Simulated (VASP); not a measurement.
All values below come from LDA (Ceperley-Alder, Perdew-Zunger), VASP's LDA PAW potentials (set 64) (plane waves; VASP 6.6.1).

VASP input:

POSCAR:
```
TlCl
3.6952460
  1.0000001023   0.0000000000   0.0000000000
  0.0000000000   1.0000001023   0.0000000000
  0.0000000000   0.0000000000   1.0000001023
Tl Cl
1 1
Cart
  0.0000000000   0.0000000000   0.0000000000
  0.5000000512   0.5000000512   0.5000000512
```

### INCAR
```
SYSTEM = TlCl
PREC = Accurate; ENCUT = 400; LREAL = .FALSE.
LASPH = .TRUE.; ICHARG = 11
EDIFF = 1E-7; NELM = 100; ALGO = Normal
LMAXMIX = 4
ISMEAR = 0; SIGMA = 0.05
LWAVE = .FALSE.; LCHARG = .FALSE.; LORBIT = 11
```

File KPOINTS:
```
k-points along high-symmetry lines
15
Line-mode
Reciprocal
  0.000000   0.000000   0.000000 ! GAMMA
  0.000000   0.500000   0.000000 ! X

  0.000000   0.500000   0.000000 ! X
  0.500000   0.500000   0.000000 ! M

  0.500000   0.500000   0.000000 ! M
  0.000000   0.000000   0.000000 ! GAMMA

  0.000000   0.000000   0.000000 ! GAMMA
  0.500000   0.500000   0.500000 ! R

  0.500000   0.500000   0.500000 ! R
  0.000000   0.500000   0.000000 ! X

  0.500000   0.500000   0.500000 ! R
  0.500000   0.500000   0.000000 ! M
```

POTCAR, in this order: Tl_d Cl (LDA.64 set). Program: vasp_std. Read from the step before: CHGCAR.

Output

File OSZICAR:
```
       N       E                     dE             d eps       ncg     rms          rms(c)
DAV:   1     0.804919391968E+02    0.80492E+02   -0.90568E+03  2688   0.103E+03
DAV:   2    -0.395791287243E+01   -0.84450E+02   -0.81501E+02  3204   0.228E+02
DAV:   3    -0.671440988201E+01   -0.27565E+01   -0.27525E+01  2766   0.383E+01
DAV:   4    -0.673367870750E+01   -0.19269E-01   -0.19268E-01  3018   0.384E+00
DAV:   5    -0.673391357639E+01   -0.23487E-03   -0.23487E-03  2958   0.403E-01
DAV:   6    -0.673391785579E+01   -0.42794E-05   -0.42794E-05  3078   0.538E-02
DAV:   7    -0.673391794829E+01   -0.92494E-07   -0.92493E-07  2982   0.744E-03
   1 F= -.67339179E+01 E0= -.67339179E+01  d E =-.704513E-17
```

OUTCAR:
```
 val. band max:        3.8352208614   @ k =   0.0000   0.5000   0.0000

 cond. band min:       5.3821636233   @ k =   0.0000   0.5000   0.0000



 k-point     1 :       0.0000    0.0000    0.0000
  band No.  band energies     occupation
      1     -10.6281      2.00000
      2      -6.4090      2.00000
      3      -6.4090      2.00000
      4      -6.0682      2.00000
      5      -6.0682      2.00000
      6      -6.0682      2.00000
      7      -1.1500      2.00000
      8       1.7313      2.00000
      9       1.7313      2.00000
     10       1.7313      2.00000
     11      11.1334      0.00000
     12      11.1334      0.00000
     13      11.8818      0.00000
     14      11.8818      0.00000

 k-point     2 :       0.0000    0.0357    0.0000
  band No.  band energies     occupation
      1     -10.6238      2.00000
      2      -6.4087      2.00000
      3      -6.4060      2.00000
      4      -6.0699      2.00000
      5      -6.0699      2.00000
      6      -6.0681      2.00000
      7      -1.1712      2.00000
      8       1.7380      2.00000
      9       1.7380      2.00000
     10       1.7483      2.00000
     11      10.9927      0.00000
     12      11.1403      0.00000
     13      11.8591      0.00000
     14      11.8630      0.00000

 k-point     3 :       0.0000    0.0714    0.0000
  band No.  band energies     occupation
      1     -10.6110      2.00000
      2      -6.4078      2.00000
      3      -6.3971      2.00000
      4      -6.0746      2.00000
      5      -6.0746      2.00000
      6      -6.0677      2.00000
      7      -1.2325      2.00000
      8       1.7577      2.00000
      9       1.7577      2.00000
     10       1.7982      2.00000
     11      10.6626      0.00000
     12      11.1610      0.00000
     13      11.7923      0.00000
     14      11.7923      0.00000

 k-point     4 :       0.0000    0.1071    0.0000
  band No.  band energies     occupation
      1     -10.5901      2.00000
...
```

The density is held fixed in this step, so its total energy and stress have no physical meaning. Unless said otherwise, spin-orbit coupling is left out, though it shifts the bands of the heavy elements here.

The structure comes from a computed database's TlCl entry (Pm-3m); how it stands against other phases isn't given here. It was relaxed first, which changed the volume by -11 %.
